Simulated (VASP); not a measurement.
These are PBE GGA, VASP's PBE PAW potentials (set 64) (plane waves; VASP) values and carry that method's errors.

A VASP calculation is set up with these files.

### INCAR
```
ALGO = Normal
EDIFF = 1E-6
ENCUT = 400
GGA = PE
ISIF = 2
ISMEAR = 0
LASPH = .True.
LCHARG = .False.
LMAXMIX = 4
LREAL = .False.
LWAVE = .False.
NELM = 100
PREC = Accurate
SIGMA = 0.05
SYSTEM = TlCl
```

KPOINTS:
```
Regular mesh
0
Gamma
 5 5 5
```

**POSCAR**
```
TlCl
1.0
  3.9168000000   0.0000000000   0.0000000000
  0.0000000000   3.9168000000   0.0000000000
  0.0000000000   0.0000000000   3.9168000000
Tl Cl
1 1
direct
  0.0000000000   0.0000000000   0.0000000000
  0.5000000000   0.5000000000   0.5000000000
```

POTCAR, in this order: Tl_d Cl (PBE.64 set). Program: vasp_std.

The run wrote:

**OUTCAR**
```
 ion  position               nearest neighbor table
   1  0.000  0.000  0.000-   2 3.39   2 3.39   2 3.39   2 3.39   2 3.39   2 3.39   2 3.39   2 3.39
  LATTYP: Found a simple cubic cell.
 ALAT       =     3.9168000000
 Subroutine PRICEL returns:
 Original cell was already a primitive cell.
 Subroutine GETGRP returns: Found 48 space group operations
The static configuration has the point symmetry O_h .
The dynamic configuration has the point symmetry O_h .
 Subroutine INISYM returns: Found 48 space group operations
 Subroutine IBZKPT returns following result:
 Found     10 irreducible k-points:

 Following reciprocal coordinates:
            Coordinates               Weight
  0.000000  0.000000  0.000000      1.000000
  0.200000  0.000000  0.000000      6.000000
  0.400000  0.000000  0.000000      6.000000
  0.200000  0.200000  0.000000     12.000000
  0.400000  0.200000  0.000000     24.000000
  0.400000  0.400000  0.000000     12.000000
  0.200000  0.200000  0.200000      8.000000
  0.400000  0.200000  0.200000     24.000000
  0.400000  0.400000  0.200000     24.000000
  0.400000  0.400000  0.400000      8.000000
...
```

**OSZICAR**
```
       N       E                     dE             d eps       ncg     rms          rms(c)
DAV:   1     0.861861939276E+02    0.86186E+02   -0.88478E+03   296   0.101E+03
DAV:   2    -0.262705365479E+01   -0.88813E+02   -0.84043E+02   346   0.224E+02
DAV:   3    -0.645170460988E+01   -0.38247E+01   -0.38210E+01   304   0.429E+01
DAV:   4    -0.647925451201E+01   -0.27550E-01   -0.27549E-01   346   0.450E+00
DAV:   5    -0.647960926386E+01   -0.35475E-03   -0.35475E-03   346   0.489E-01    0.297E+00
DAV:   6    -0.604875134410E+01    0.43086E+00   -0.85919E-01   316   0.531E+00    0.193E+00
DAV:   7    -0.601679114284E+01    0.31960E-01   -0.18586E-01   304   0.215E+00    0.122E+00
DAV:   8    -0.601583230128E+01    0.95884E-03   -0.27596E-02   298   0.123E+00    0.217E-01
DAV:   9    -0.601517564829E+01    0.65665E-03   -0.34173E-03   334   0.317E-01    0.114E-01
DAV:  10    -0.601543733768E+01   -0.26169E-03   -0.70175E-04   298   0.147E-01    0.413E-02
DAV:  11    -0.601542957339E+01    0.77643E-05   -0.34024E-05   352   0.432E-02    0.126E-02
DAV:  12    -0.601542985956E+01   -0.28617E-06   -0.49098E-06   318   0.167E-02
   1 F= -.60154299E+01 E0= -.60154299E+01  d E =-.104715E-14
```

### OUTCAR
```
------------------------ aborting loop because EDIFF is reached ----------------------------------------
  FORCE on cell =-STRESS in cart. coord.  units (eV):
  Direction    XX          YY          ZZ          XY          YZ          ZX
  --------------------------------------------------------------------------------------
  Total       -0.1389904     -0.1389904     -0.1389904      0.0000000      0.0000000      0.0000000
  in kB       -3.7059639     -3.7059639     -3.7059639      0.0000000      0.0000000      0.0000000
  external PRESSURE =      -3.7059639 kB  Pullay stress =       0.0000000 kB
  volume of cell :       60.09
      direct lattice vectors                 reciprocal lattice vectors
     3.916800000  0.000000000  0.000000000     0.255310458  0.000000000  0.000000000
     0.000000000  3.916800000  0.000000000     0.000000000  0.255310458  0.000000000
     0.000000000  0.000000000  3.916800000     0.000000000  0.000000000  0.255310458
  FREE ENERGIE OF THE ION-ELECTRON SYSTEM (eV)
  ---------------------------------------------------
  free  energy   TOTEN  =        -6.0154298596 eV

  energy  without entropy=       -6.0154298596  energy(sigma->0) =       -6.01542986
```
(Selected blocks of OUTCAR.)

**OUTCAR**
```
 val. band max:        1.7785202273   @ k =   0.4000   0.0000   0.0000

 cond. band min:       4.7251734731   @ k =   0.4000   0.0000   0.0000


 Fermi energy:         2.0425659168

 k-point     1 :       0.0000    0.0000    0.0000
  band No.  band energies     occupation
      1     -11.3772      2.00000
      2      -7.7956      2.00000
      3      -7.7956      2.00000
      4      -7.5916      2.00000
      5      -7.5916      2.00000
      6      -7.5916      2.00000
      7      -2.3851      2.00000
      8       0.7855      2.00000
      9       0.7855      2.00000
     10       0.7855      2.00000
     11       9.6055      0.00000
     12       9.6055      0.00000
     13       9.6055      0.00000
     14      10.0157      0.00000

 k-point     2 :       0.2000    0.0000    0.0000
  band No.  band energies     occupation
      1     -11.3095      2.00000
      2      -7.7919      2.00000
      3      -7.7448      2.00000
      4      -7.6139      2.00000
      5      -7.6139      2.00000
      6      -7.5896      2.00000
      7      -2.6212      2.00000
      8       0.9087      2.00000
      9       0.9087      2.00000
     10       1.0331      2.00000
     11       7.1218      0.00000
     12       9.2524      0.00000
     13       9.2524      0.00000
     14      10.2662      0.00000

 k-point     3 :       0.4000    0.0000    0.0000
  band No.  band energies     occupation
      1     -11.1944      2.00000
      2      -7.7858      2.00000
      3      -7.6656      2.00000
      4      -7.6494      2.00000
      5      -7.6494      2.00000
      6      -7.5863      2.00000
      7      -2.9902      2.00000
      8       1.1217      2.00000
      9       1.1217      2.00000
     10       1.7785      2.00000
     11       4.7252      0.00000
     12       8.6709      0.00000
     13       8.6709      0.00000
     14      10.8783      0.00000

 k-point     4 :       0.2000    0.2000    0.0000
  band No.  band energies     occupation
...
```

Unless said otherwise, spin-orbit coupling is left out, though it shifts the bands of the heavy elements here.

The compound is TlCl in the CsCl type structure. The cell was not relaxed at this level.
